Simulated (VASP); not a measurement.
```
TaC
1.0
    0.00000     2.30647     2.30647
    2.23929     0.00000     2.30647
    2.23929     2.30647     0.00000
Ta C
1 1
Direct
  0.00000   0.00000   0.00000
  0.50000   0.50000   0.50000
```

Method: PBE GGA, VASP's PBE PAW potentials (set 64) (plane waves; VASP). Run with 600 eV cut-off, 14×14×14 Γ-centred mesh, first-order Methfessel-Paxton smearing of 0.10 eV, potentials Ta_pv C.

Task: Give the stress tensor in GPa (positive for a compressed cell).

Result: 
```
 -7.25    0.00    0.00
  0.00  -21.06    0.00
  0.00    0.00  -21.06
```
The pressure is its mean diagonal, -16.46 GPa.

The compound is TaC in the rock salt structure. This cell was strained or had an atom moved on purpose. The electron count is odd and the run is not spin-polarised, which forces a metal.
